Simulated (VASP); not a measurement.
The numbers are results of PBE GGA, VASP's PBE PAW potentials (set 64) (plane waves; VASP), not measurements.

The input files of a VASP run:

### KPOINTS
```
Automatic mesh
0
Gamma
9 9 9
0 0 0
```

### POSCAR
```
Bi
1.0
  4.0729710000  -2.3418570000   0.0000000000
  4.0729710000   2.3418570000   0.0000000000
  2.8582590000   0.0000000000   3.8141740000
Bi
2
Cartesian
  2.5749830340  -0.0000000000   0.8925167160
  8.4759838190   0.0000000000   2.9216572840
```

**INCAR**
```
SYSTEM  =  Bi
LASPH  =  T   # aspherical one-centre terms
NBANDS  =  23
LCHARG  =  F
LMAXMIX  =  4
ENCUT  =  400   # plane-wave cut-off (eV)
NELM  =  100
ISIF  =  2
GGA  =  PE   # PBE
SIGMA  =  0.1   # width (eV)
ISMEAR  =  1
ALGO  =  Normal   # blocked Davidson
PREC  =  Accurate
LREAL  =  F   # projection in real space or not
LWAVE  =  F
EDIFF  =  1E-6
```

POTCAR, in this order: Bi_d (PBE.64 set). Program: vasp_std.

The run wrote:

File OSZICAR:
```
       N       E                     dE             d eps       ncg     rms          rms(c)
DAV:   1     0.287497417365E+03    0.28750E+03   -0.14162E+04  9483   0.132E+03
DAV:   2     0.164926383537E+02   -0.27100E+03   -0.26395E+03  9836   0.384E+02
DAV:   3    -0.695678409375E+01   -0.23449E+02   -0.23300E+02 11621   0.130E+02
DAV:   4    -0.772198857148E+01   -0.76520E+00   -0.76502E+00 12075   0.265E+01
DAV:   5    -0.774820471571E+01   -0.26216E-01   -0.26216E-01 13540   0.424E+00    0.104E+00
DAV:   6    -0.774608207971E+01    0.21226E-02   -0.14845E-02 12788   0.128E+00    0.628E-01
DAV:   7    -0.774629385234E+01   -0.21177E-03   -0.10704E-02 11983   0.113E+00    0.108E-01
DAV:   8    -0.774649844318E+01   -0.20459E-03   -0.13049E-03 11209   0.394E-01    0.260E-02
DAV:   9    -0.774652501221E+01   -0.26569E-04   -0.59509E-05 13492   0.602E-02    0.912E-03
DAV:  10    -0.774652381265E+01    0.11996E-05   -0.78195E-06 11096   0.269E-02    0.198E-03
DAV:  11    -0.774652413588E+01   -0.32323E-06   -0.55762E-07  8086   0.747E-03
   1 F= -.77465241E+01 E0= -.77465867E+01  d E =0.187822E-03
```

File OUTCAR:
```
------------------------ aborting loop because EDIFF is reached ----------------------------------------
  FORCE on cell =-STRESS in cart. coord.  units (eV):
  Direction    XX          YY          ZZ          XY          YZ          ZX
  --------------------------------------------------------------------------------------
  Total        1.1351483     -0.4501250      0.1228507      0.0000000      0.0000000     -0.5369294
  in kB       24.9954521     -9.9115487      2.7051167      0.0000000      0.0000000    -11.8229418
  external PRESSURE =       5.9296734 kB  Pullay stress =       0.0000000 kB
  volume of cell :       72.76
      direct lattice vectors                 reciprocal lattice vectors
     4.072971000 -2.341857000  0.000000000     0.122760511 -0.213505778 -0.091994055
     4.072971000  2.341857000  0.000000000     0.122760511  0.213505778 -0.091994055
     2.858259000  0.000000000  3.814174000     0.000000000  0.000000000  0.262179963
 POSITION                                       TOTAL-FORCE (eV/Angst)
 -----------------------------------------------------------------------------------
      2.57498      0.00000      0.89252         0.359731      0.000000     -0.127504
      8.47598      0.00000      2.92166        -0.359731      0.000000      0.127504
 -----------------------------------------------------------------------------------
    total drift:                               -0.000039      0.000000     -0.000028
  FREE ENERGIE OF THE ION-ELECTRON SYSTEM (eV)
  ---------------------------------------------------
  free  energy   TOTEN  =        -7.7465241359 eV

  energy  without entropy=       -7.7467119575  energy(sigma->0) =       -7.74658674
```
(Selected blocks of OUTCAR.)

The compound is Bi in the a7 structure. The cell was not relaxed at this level. The run is one of a series of settings (NBANDS = 23 against the base run), some of them coarse on purpose.
